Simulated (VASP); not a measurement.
# SnC₆₂: zero-field splitting by spin-spin coupling

SnC₆₂, defect, 63 atoms in the cell. PBE, spin-spin zero-field splitting; PAW potentials C, Sn_d (PBE set).

Spin moment (muB): 2.

## Input

INCAR.step1:
```
SYSTEM = SnC62
  PREC = Accurate
  ENCUT = 450
  EDIFF = 1E-6
  NELM = 200
  ALGO = Normal
  ISMEAR = 0
  SIGMA = 0.01
  LREAL = Auto
  LASPH = .TRUE.
  LMAXMIX = 4
  LORBIT = 11
  LWAVE = .TRUE.
  LCHARG = .FALSE.
  GGA = PE
  ISYM = 0
  ISPIN = 2
  MAGMOM = 0.0317 0.0317 0.0317 0.0317 0.0317 0.0317 0.0317 0.0317 0.0317 0.0317 0.0317 0.0317 0.0317 0.0317 0.0317 0.0317 0.0317 0.0317 0.0317 0.0317 0.0317 0.0317 0.0317 0.0317 0.0317 0.0317 0.0317 0.0317 0.0317 0.0317 0.0317 0.0317 0.0317 0.0317 0.0317 0.0317 0.0317 0.0317 0.0317 0.0317 0.0317 0.0317 0.0317 0.0317 0.0317 0.0317 0.0317 0.0317 0.0317 0.0317 0.0317 0.0317 0.0317 0.0317 0.0317 0.0317 0.0317 0.0317 0.0317 0.0317 0.0317 0.0317 0.0317
  NBANDS = 155
  IBRION = 2
  NSW = 80
  EDIFFG = -0.01
  NUPDOWN = 2
```

INCAR.step2, as INCAR.step1 but for:
```
- LREAL = Auto
- LASPH = .TRUE.
- LWAVE = .TRUE.
- LCHARG = .FALSE.
- ISYM = 0
- IBRION = 2
- NSW = 80
- EDIFFG = -0.01
+ LREAL = False
+ LASPH = True
+ LWAVE = False
+ LCHARG = False
+ ISYM = 3
+ LDMATRIX = True
+ PRECFOCK = Fast
```

KPOINTS:
```
k-points
0
Gamma
  1 1 1
```

POSCAR.step1:
```
SnC62
1.0
    7.1400000000      0.0000000000      0.0000000000
    0.0000000000      7.1400000000      0.0000000000
    0.0000000000      0.0000000000      7.1400000000
C Sn
62 1
Direct
    0.0015996200      0.2489052700      0.2468172000
    0.1239761900      0.3721869500      0.3749441600
    0.2514834100      0.0009072300      0.2481266300
    0.3739324200      0.1274910800      0.3754460900
    0.2500057700      0.2514790800      0.0034352100
    0.3768159300      0.3751952600      0.1254967600
    0.0008642600     -0.0008581200      0.4985172000
    0.1250734600      0.1236733700      0.6249139200
    0.0001346300      0.2532787600      0.7488080500
    0.1248294300      0.3747698800      0.8756124800
    0.2514660000     -0.0006869500      0.7488496500
    0.3727020900      0.1237027900      0.8757513200
    0.2500639300      0.2485778200      0.4994779200
    0.3750440800      0.3757054300      0.6241689200
   -0.0003507600      0.4974531700     -0.0016125900
    0.1272657100      0.6219353800      0.1245268900
    0.0003070000      0.7494757000      0.2488681300
    0.1249144600      0.8749930500      0.3748849900
    0.2473701500      0.4997935500      0.2488023600
    0.3742328600      0.6253178900      0.3758973800
    0.2512559900      0.7493047400      0.0012941200
    0.3766438800      0.8765919300      0.1269464500
   -0.0002040400      0.4997561200      0.5011555300
    0.1230861000      0.6252933200      0.6242569200
   -0.0005165100      0.7475609000      0.7487527400
    0.1249713000      0.8762443300      0.8763865900
    0.2498875000      0.4997348900      0.7488365800
    0.3755635200      0.6246532500      0.8758485800
    0.2524533400      0.7499546600      0.4979028600
    0.3737943300      0.8729577800      0.6233233800
    0.5018281100      0.0003174500     -0.0021291000
    0.6259154500      0.1267652300      0.1244959700
    0.4990532300      0.2495274800      0.2503986100
    0.6258963200      0.3766557700      0.3766981500
    0.7516602300      0.0019074500      0.2509263100
    0.8728558700      0.1248165800      0.3754396600
    0.7494634100      0.2512762800     -0.0005045000
    0.8737034400      0.3770228300      0.1259327800
    0.5003070800      0.0012979100      0.5014881400
    0.6254776400      0.1215579000      0.6240538000
    0.4993605300      0.2486215700      0.7502782600
    0.6266697500      0.3743208600      0.8734106000
    0.7528403800     -0.0006322700      0.7482731600
    0.8753328800      0.1255961900      0.8740125300
    0.7511070800      0.2493174800      0.4987073500
    0.8752501300      0.3760795100      0.6241122500
    0.5004630600      0.4998690600      0.0039557900
    0.6240076200      0.6269386200      0.1249266900
    0.4998224600      0.7510107400      0.2512520900
    0.6267745300      0.8754603000      0.3741591100
    0.7492469900      0.5007138000      0.2508135900
    0.8769580500      0.6255860400      0.3764848300
    0.7521243300      0.7502308100     -0.0020806100
    0.8733483500      0.8729862700      0.1272291200
    0.4988131500      0.5017252700      0.5008203500
    0.6274023400      0.6264048900      0.6248566200
    0.4997198500      0.7501192800      0.7502454600
    0.6242566600      0.8749543000      0.8772539500
    0.7476160500      0.5003620300      0.7487297600
    0.8752619600      0.6261762700      0.8749193100
    0.7510826100      0.7477733300      0.5015504000
    0.8741552800      0.8758717200      0.6252555300
    0.0588787600      0.0614410900      0.0628088400
```

Commands (each step's output is kept before the next begins):
```
cat potpaw_PBE.64/C/POTCAR potpaw_PBE.64/Sn_d/POTCAR > POTCAR
cp INCAR.step1 INCAR
cp POSCAR.step1 POSCAR
mpirun -np 4 vasp_gam > vasp.out
cp CONTCAR POSCAR
rm WAVECAR CHG
cp INCAR.step2 INCAR
mpirun -np 4 vasp_gam > vasp.out
```

## Result

- D (MHz): 941
- D (cm^-1): 0.031
- E (MHz): 0

Limits: The spin-orbit part of D isn't included; other total spins weren't compared; the defect repeats every 7.1 Å, so neighbours still act on it.

VASP 6.6.1 took 298 s on 4 cores (AMD EPYC 7R13 (Zen 3)), a shared host.
